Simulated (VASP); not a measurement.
Level of theory: HSE06 screened hybrid, VASP's PBE PAW potentials (set 64) (plane waves; VASP).

A VASP calculation is set up with these files.

### KPOINTS
```
kpoints
0
G
 1 1 1
0 0 0
```

### POSCAR
```
Ga36N37
1
    4.8683178927    -8.4321738171     0.0000000000
    4.8683178927     8.4321738171     0.0000000000
    0.0000000000     0.0000000000    10.5562839806
Ga N
36 37
Direct
  0.2208497145   0.1089709389   0.2447147204
  0.1114264963   0.2227700058   0.9938840381
  0.2310493320   0.1292588569   0.7370171885
  0.1246479073   0.2289481464   0.5090850264
  0.2208329539   0.4451732213   0.2452857967
  0.1123843347   0.5554497222   0.9941042247
  0.2298787794   0.4364659525   0.7383487240
  0.1112441270   0.5557098016   0.4974941777
  0.2201675018   0.7768599718   0.2498931948
  0.1124917458   0.8911057295   0.9937584210
  0.2242571082   0.7796352265   0.7462652074
  0.1112239836   0.8892550326   0.4972833282
  0.5531806982   0.1124355154   0.2551030021
  0.4444317038   0.2225126484   0.9950963648
  0.5629201883   0.1056472597   0.7593812882
  0.4359151441   0.2300011901   0.5095329995
  0.5574784335   0.4452636655   0.2456817303
  0.4446451240   0.5557236119   0.9958558489
  0.5451647502   0.4392492946   0.7413736139
  0.4353111571   0.5377163181   0.5097182012
  0.5532108411   0.7739584262   0.2557330980
  0.4437434111   0.8885155111   0.0067650482
  0.5622297152   0.7900826885   0.7586774069
  0.4455928533   0.8894166476   0.5010337408
  0.8923003535   0.1128055603   0.2542574384
  0.7784151529   0.2238788921   0.0074009297
  0.8736023280   0.1040323870   0.7600704111
  0.7765661209   0.2205955814   0.5008889216
  0.8897499321   0.4463027146   0.2503412075
  0.7780634223   0.5557910036   0.9948902376
  0.8900892719   0.4441107075   0.7463389209
  0.7777052171   0.5555679879   0.4980399457
  0.8898288737   0.7768699425   0.2502079148
  0.7782022655   0.8882400019   0.0072053516
  0.8901471961   0.7803820876   0.7462737900
  0.7764052225   0.8893151715   0.5008818888
  0.2161665210   0.0996292562   0.4265234969
  0.1104888037   0.2220608361   0.1830703426
  0.2232994555   0.1127816384   0.9331176705
  0.0802211371   0.2080133867   0.7051886333
  0.2161244283   0.4497435015   0.4273261180
  0.1095749214   0.5568286534   0.1820087054
  0.2234061226   0.4448866455   0.9337026194
  0.1139292677   0.5555111192   0.6861972112
  0.2223079039   0.7779096454   0.4376038401
  0.1094332248   0.8859900366   0.1816207791
  0.2244369601   0.7792476035   0.9355667389
  0.1141452452   0.8935793711   0.6859667335
  0.5531955992   0.1127472915   0.4417182636
  0.4446343931   0.2220321967   0.1839290525
  0.5584245845   0.1088105450   0.9479174532
  0.4617216493   0.2115091368   0.7038503858
  0.5663647795   0.4497400459   0.4281976955
  0.4445789997   0.5559051039   0.1844961974
  0.5561577588   0.4450450499   0.9353767812
  0.4600311168   0.5824489986   0.7030643642
  0.5529162892   0.7733218343   0.4421570506
  0.4436567367   0.8883578640   0.1936778652
  0.5582843322   0.7829392597   0.9473657424
  0.4461895239   0.8899750820   0.6894756028
  0.8918469972   0.1125952569   0.4410432798
  0.7776954557   0.2228655269   0.1942445902
  0.8829263734   0.1083294881   0.9485942591
  0.7776449389   0.2224363245   0.6890303391
  0.8885376353   0.4441043380   0.4380054621
  0.7803558666   0.5568943482   0.1826863001
  0.8886837997   0.4431033191   0.9357811144
  0.7778678410   0.5561415454   0.6867791247
  0.8884811394   0.7778328250   0.4379058674
  0.7774407853   0.8881392754   0.1941278164
  0.8886765228   0.7793724261   0.9357020019
  0.7774242143   0.8893777765   0.6891367719
  0.3287533155   0.3295940272   0.5993953813
```

### INCAR
```
SYSTEM = Ga36N37
PREC = Normal; ENCUT = 400; LREAL = Auto
LASPH = .TRUE.; ISYM = 0; NELECT = 296.0
EDIFF = 1E-5; NELM = 50; NELMIN = 4
ALGO = Normal; LMAXMIX = 4
ISMEAR = 0; SIGMA = 0.05
GGA = PE; LHFCALC = .TRUE.; AEXX = 0.25
HFSCREEN = 0.2; PRECFOCK = Fast
ISIF = 0
LWAVE = .FALSE.; LCHARG = .FALSE.
```

POTCAR, in this order: Ga N (PBE.64 set). Program: vasp_gam. Read from the step before: WAVECAR.

Output of the run:

OSZICAR:
```
       N       E                     dE             d eps       ncg     rms          rms(c)
DAV:   1    -0.518294972743E+03   -0.51829E+03   -0.23238E+01   387   0.124E+01    0.964E+00
DAV:   2    -0.518459858114E+03   -0.16489E+00   -0.77415E-01   429   0.160E+00    0.655E+00
DAV:   3    -0.518406642791E+03    0.53215E-01   -0.63262E-02   438   0.666E-01    0.385E+00
DAV:   4    -0.518385411969E+03    0.21231E-01   -0.23509E-02   438   0.323E-01    0.219E+00
DAV:   5    -0.518378360145E+03    0.70518E-02   -0.55621E-03   420   0.147E-01    0.122E+00
DAV:   6    -0.518375892372E+03    0.24678E-02   -0.13872E-03   429   0.837E-02    0.679E-01
DAV:   7    -0.518375035212E+03    0.85716E-03   -0.46122E-04   423   0.580E-02    0.378E-01
DAV:   8    -0.518374757273E+03    0.27794E-03   -0.20603E-04   438   0.404E-02    0.208E-01
DAV:   9    -0.518374672779E+03    0.84493E-04   -0.81696E-05   432   0.243E-02    0.114E-01
DAV:  10    -0.518374647776E+03    0.25004E-04   -0.17003E-05   276   0.118E-02    0.633E-02
DAV:  11    -0.518374641392E+03    0.63832E-05   -0.84089E-06   234   0.747E-03
   1 F= -.51837464E+03 E0= -.51837464E+03  d E =-.465622E-16
```

### OUTCAR
```
------------------------ aborting loop because EDIFF is reached ----------------------------------------
  volume of cell :      866.68
      direct lattice vectors                 reciprocal lattice vectors
     4.868317893 -8.432173817  0.000000000     0.102704879 -0.059296690  0.000000000
     4.868317893  8.432173817  0.000000000     0.102704879  0.059296690  0.000000000
     0.000000000  0.000000000 10.556283981     0.000000000  0.000000000  0.094730305
  FREE ENERGIE OF THE ION-ELECTRON SYSTEM (eV)
  ---------------------------------------------------
  free  energy   TOTEN  =      -518.3746413925 eV

  energy  without entropy=     -518.3746413925  energy(sigma->0) =     -518.37464139

  exchange ACFDT corr.  =         0.00000000  see jH, gK, PRB 81, 115126
```
(Selected blocks of OUTCAR.)

The cell is charged, with a uniform compensating background. The supercell is sampled at Γ alone, which is coarse: total energies, pressure and levels can be off, energies of defects by several tenths of an eV.

The cell is a supercell with a defect, built from GaN (wurtzite): N_i, charge -3. The cell's shape comes from a PBE relaxation. The run is not spin-polarised, so no state with unpaired spins was tried.
